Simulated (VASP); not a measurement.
A cell of Cu₃Au (L1_2) near equilibrium:

```
AuCu3
1.0
    3.77750     0.00000     0.00000
    0.00000     3.77750     0.00000
    0.00000     0.00000     3.77750
Cu Au
3 1
Direct
  0.00000   0.50000   0.50000
  0.50000   0.00000   0.50000
  0.50000   0.50000   0.00000
  0.00000   0.00000   0.00000
```

Method: PBE GGA, VASP's PBE PAW potentials (set 64) (plane waves; VASP).

```
run               ΔE (meV/atom)   σxx    σyy    σzz  largest shear component, with its sign (GPa)
----------------  -------------  ----  -----  -----  --------------------------------------------
as it is                    0.0  0.78   0.78   0.78                                          0.00
after one change           30.0  9.83  11.50  11.50                                          0.00
```
Stress is in GPa, positive when the cell is compressed.

**Question.** Name the change that produced these shifts.
A. isotropic strain of -2.0 %
B. biaxial strain of +1.0 % in the xy plane
C. biaxial strain of -3.0 % in the yz plane
D. biaxial strain of -0.5 % in the yz plane

**Answer.** C, biaxial strain of -3.0 % in the yz plane

The compound is Cu3Au in the L1_2 structure.
